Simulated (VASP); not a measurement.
# Si5P3 in VASP: a series of runs, part 2 of 2

VASP 6.6.1. The steps go on from the part before.

## Step 4: Single point, PBE

Input file INCAR:

```
SYSTEM = Si5P3
PREC = Accurate
ENCUT = 520
EDIFF = 1E-7
ISMEAR = -1
SIGMA = 0.05
LREAL = Auto
LASPH = .TRUE.
NELM = 80
ALGO = Normal
ISIF = 2
LWAVE = .FALSE.
LCHARG = .TRUE.
GGA = PE
LELF = .TRUE.
LVHAR = .TRUE.
NBANDS = 49
ISYM = 0
```

Input file KPOINTS:

```
Automatic mesh
0
Gamma
  1 1 1
  0.25 0.25 0.25
```

Input file POSCAR:

```
Si5P3
1.0
    6.2157380000      0.0340420000     -0.0111490000
    0.0340420000      6.1431130000      0.0288260000
   -0.0111490000      0.0288260000      6.0640340000
Si P
10 6
Direct
    0.6682387548      0.0206862876      0.1447864393
    0.8830186020      0.6205602521      0.5024120090
    0.1140955110      0.8883820822      0.6928967662
    0.0970937439      0.3712031139      0.6786949409
    0.6322204548      0.8154484500      0.7320119757
    0.4175491567      0.0373962611      0.4869677958
    0.8021874537      0.3944457196      0.2086070585
    0.4515398866      0.4530410804      0.3098983047
    0.1735539902      0.2103943372      0.2409521659
    0.5273453182      0.3705835744      0.6864059355
    0.9933573990      0.8562239974      0.2255726846
    0.8163714036      0.1459348278      0.7905344870
    0.9169243980      0.6157398184      0.9293962524
    0.3510265982      0.7976172431      0.2101400620
    0.3525422157      0.6379834141      0.8771439908
    0.3270491279      0.1311917181      0.8948534158
```

Potentials or basis: VASP PAW PBE potentials, release 64 (Si, P).

Launch:

```
$ cat potpaw_PBE.64/Si/POTCAR potpaw_PBE.64/P/POTCAR > POTCAR
$ mpirun -np 1 vasp_std > vasp.out
```

OUTCAR:

```text
SYSTEM = Si5P3
   PREC = Accurate
   ENCUT = 520
   EDIFF = 1E-7
   ISMEAR = -1
   LREAL = Auto
   LASPH = .TRUE.
   NELM = 80
   ISIF = 2
   GGA = PE
   ISYM = 0

 ion  position               nearest neighbor table
   1  0.668  0.021  0.145-  11 2.30  14 2.44  12 2.46   7 2.48   6 2.60  16 2.68   5 2.82   8 3.14

   2  0.883  0.621  0.502-   4 2.27  11 2.32   7 2.33   5 2.41   3 2.49  13 2.60  10 2.92   8 3.11

   3  0.114  0.888  0.693-  16 2.35  15 2.39   6 2.45   2 2.49  12 2.50  13 2.53  11 2.94   4 2.97
                             5 3.04
   4  0.097  0.371  0.679-   2 2.27  12 2.34  16 2.42  13 2.42  15 2.60  10 2.67   9 2.88   3 2.97
                             6 3.08
   5  0.632  0.815  0.732-  15 2.24  12 2.37   6 2.40   2 2.41  13 2.45   1 2.82  10 2.83  16 2.88
                             3 3.04
   6  0.418  0.037  0.487-  14 2.28   9 2.36   5 2.40   3 2.45  10 2.49   1 2.60  16 2.61   8 2.77
                             4 3.08
   7  0.802  0.394  0.209-  13 2.28   8 2.29   2 2.33   1 2.48   9 2.57  12 2.97
   8  0.452  0.453  0.310-  14 2.28   7 2.29   9 2.33  10 2.38   6 2.77  15 2.91   2 3.11   1 3.14
[... 4 lines left out ...]
  11  0.993  0.856  0.226-  14 2.25   1 2.30   2 2.32  13 2.39   9 2.46   3 2.94
  12  0.816  0.146  0.791-  10 2.33   4 2.34   5 2.37   1 2.46   3 2.50   7 2.97
  13  0.917  0.616  0.929-   7 2.28  11 2.39   4 2.42   5 2.45   3 2.53   2 2.60  15 2.73
  14  0.351  0.798  0.210-  11 2.25  15 2.25   8 2.28   6 2.28   1 2.44   9 2.76  16 2.79
  15  0.353  0.638  0.877-   5 2.24  14 2.25  10 2.29   3 2.39   4 2.60  13 2.73   8 2.91
  16  0.327  0.131  0.895-  10 2.31   3 2.35   9 2.36   4 2.42   6 2.61   1 2.68  14 2.79   5 2.88

IMPORTANT INFORMATION: All symmetrisations will be switched off!
NOSYMM: (Re-)initialisation of all symmetry stuff for point group C_1.

----------------------------------------------------------------------------------------

                                     Primitive cell

  volume of cell :     231.5360

  direct lattice vectors                    reciprocal lattice vectors
     6.215738000  0.034042000 -0.011149000     0.160887371 -0.000892964  0.000300043
     0.034042000  6.143113000  0.028826000    -0.000892964  0.162792505 -0.000775492
    -0.011149000  0.028826000  6.064034000     0.000300043 -0.000775492  0.164910965

[... 117 lines left out ...]
   LRPA    =     F    only Hartree local field effects (RPA)
 non-spin polarized calculation
  energy-cutoff  :      520.00
  volume of cell :      231.54
 maximum number of plane-waves:      6236
 NGX is ok and might be reduce to    48
   NGX = 23   NGY = 23   NGZ = 23

 number of electron      69.9999999 magnetization

 Free energy of the ion-electron system (eV)
  ---------------------------------------------------
  ext. energy  EPLUGINS =         0.00000000
  ---------------------------------------------------
  free energy    TOTEN  =       -82.14334884 eV

  energy without entropy =      -82.14322478  energy(sigma->0) =      -82.14328681

 E-fermi :   9.7276     XC(G=0): -11.1026

 val. band max:        9.2394113136   @ k =   0.2500   0.2500   0.2500
 cond. band min:      10.2157943295   @ k =   0.2500   0.2500   0.2500
 fundamental gap:      0.9763830159
 Fermi energy:         9.7275897252

 k-point     1 :       0.2500    0.2500    0.2500
  band No.  band energies     occupation
      1      -5.5130      2.00000
      2      -4.1726      2.00000
      3      -3.5339      2.00000
      4      -3.0613      2.00000
      5      -2.1993      2.00000
      6      -1.6016      2.00000
[... 39 lines left out ...]
     46      13.1235      0.00000
     47      13.3885      0.00000
 [bands above 47 left out]

------------------------ aborting loop because EDIFF is reached ----------------------------------------

  FORCE on cell =-STRESS in cart. coord.  units (eV):
  Direction    XX          YY          ZZ          XY          YZ          ZX
  --------------------------------------------------------------------------------------
  -------------------------------------------------------------------------------------
  Total       19.1091099     18.5542925     16.6088842     19.5012415     15.9446698     10.8270047
  in kB      132.2307772    128.3915647    114.9297734    134.9442404    110.3335577     74.9204571
  external PRESSURE =     125.1840384 kB  Pullay stress =       0.0000000 kB

 VOLUME and BASIS-vectors are now :
 -----------------------------------------------------------------------------
  energy-cutoff  :      520.00
  volume of cell :      231.54
      direct lattice vectors                 reciprocal lattice vectors
     6.215738000  0.034042000 -0.011149000     0.160887371 -0.000892964  0.000300043
     0.034042000  6.143113000  0.028826000    -0.000892964  0.162792505 -0.000775492
    -0.011149000  0.028826000  6.064034000     0.000300043 -0.000775492  0.164910965

 POSITION                                       TOTAL-FORCE (eV/Angst)
 -----------------------------------------------------------------------------------
      4.15269      0.15400      0.87114        -0.077993      0.407871      0.126120
      5.50414      3.85671      3.05469        -0.455229      0.754508     -0.618011
      0.73171      5.48129      4.22609         0.038334      0.311078      0.200823
      0.60858      2.30321      4.12525         0.548421     -0.992956      0.082998
      3.94931      5.05201      4.45540         0.880268     -0.284265     -0.061281
      2.59122      0.25798      2.94941        -0.286492      0.208955     -0.893484
[... 8 lines left out ...]
      2.20325      3.95649      5.33349        -0.583238     -0.632360     -0.522911
      2.02734      0.84285      5.42656        -0.839561      0.316030      0.303526
 -----------------------------------------------------------------------------------
    total drift:                                0.003284      0.001606     -0.002608

  FREE ENERGIE OF THE ION-ELECTRON SYSTEM (eV)
  ---------------------------------------------------
  free  energy   TOTEN  =       -82.1433488397 eV

  energy  without entropy=      -82.1432247786  energy(sigma->0) =      -82.14328681
```

OSZICAR:

```text
N       E                     dE             d eps       ncg     rms          rms(c)
DAV:   1     0.210337932814E+03    0.21034E+03   -0.29001E+04    98   0.124E+03
DAV:   2    -0.652596594885E+02   -0.27560E+03   -0.26168E+03   123   0.191E+02
DAV:   3    -0.828475753563E+02   -0.17588E+02   -0.17259E+02   124   0.436E+01
DAV:   4    -0.831804200755E+02   -0.33284E+00   -0.33065E+00   124   0.707E+00
DAV:   5    -0.831861441162E+02   -0.57240E-02   -0.57158E-02   124   0.920E-01    0.175E+01
DAV:   6    -0.823175963609E+02    0.86855E+00   -0.14415E+00   116   0.421E+00    0.105E+01
DAV:   7    -0.821506560618E+02    0.16694E+00   -0.94241E-01   124   0.304E+00    0.176E+00
DAV:   8    -0.821449215182E+02    0.57345E-02   -0.84871E-02   116   0.108E+00    0.732E-01
DAV:   9    -0.821433065602E+02    0.16150E-02   -0.73750E-03   124   0.298E-01    0.385E-01
DAV:  10    -0.821432971195E+02    0.94407E-05   -0.16130E-03   124   0.139E-01    0.118E-01
DAV:  11    -0.821433396106E+02   -0.42491E-04   -0.13429E-04   116   0.448E-02    0.456E-02
DAV:  12    -0.821433465368E+02   -0.69262E-05   -0.12077E-05   124   0.135E-02    0.212E-02
DAV:  13    -0.821433488904E+02   -0.23536E-05   -0.45208E-06   116   0.818E-03    0.536E-03
DAV:  14    -0.821433488397E+02    0.50682E-07   -0.49079E-07   116   0.262E-03
   1 F= -.82143349E+02 E0= -.82143287E+02  d E =-.124061E-03
```

Run time: 26 s. Hardware: 1 thread of Intel Xeon Platinum 8259CL at 2.50GHz (Skylake/Cascade Lake), shared host; peak memory 0.29 GiB.

What came out:

| Item | Value |
| --- | --- |
| Free energy | -82.1433 eV |
| Pressure | 12.5 GPa |
| Largest force | 1.237 eV/Å |

Forces on the atoms (eV/Å):
```
Si  -0.078  0.408  0.126
Si  -0.455  0.755 -0.618
Si   0.038  0.311  0.201
Si   0.548 -0.993  0.083
Si   0.880 -0.284 -0.061
Si  -0.286  0.209 -0.893
Si   0.635 -0.426 -0.292
Si  -0.623 -0.161  0.128
Si  -0.451  0.033  0.384
Si   0.128  0.217 -0.220
P   -0.584 -0.550 -0.097
P    1.203 -0.053  0.116
P   -0.427  0.511  0.579
P    0.894  0.339  0.784
P   -0.583 -0.632 -0.523
P   -0.840  0.316  0.304
```

Levels at points of the mesh, in eV from the Fermi level:
| k point | band 31 | band 32 | band 33 | band 34 | band 35 | band 36 | band 37 | band 38 | band 39 | band 40 |
| --- | --- | --- | --- | --- | --- | --- | --- | --- | --- | --- |
| (0.25, 0.25, 0.25) | -1.67 | -1.43 | -1.09 | -0.82 | -0.49 | 0.49 | 0.81 | 1.15 | 1.70 | 1.82 |

Caveat: the k points lie up to 1.04 Å⁻¹ apart; the atoms stand as in a frame of molecular dynamics.

## Step 5: Overview

| cell | smearing | pressure (GPa) | largest force (eV/Å) |
| --- | --- | --- | --- |
| as given, atomic positions A | fermi-dirac 0.0689 eV | 13.5 | 2.37 |
| as given, atomic positions B | fermi-dirac 0.05 eV | 11.4 | 1.65 |
| as given, atomic positions C | fermi-dirac 0.05 eV | 12.5 | 1.24 |

Alike in all rows: task single point; level PBE; potentials or basis VASP PAW PBE potentials, release 64 (Si, P); no spin polarisation; k mesh 1 × 1 × 1, shifted; cutoff (eV) 520.

Caveats: all runs use coarse meshes; the atoms stand as in a frame of molecular dynamics.

Total energies depend on the potentials used, so only differences within one code and one set of settings carry meaning.
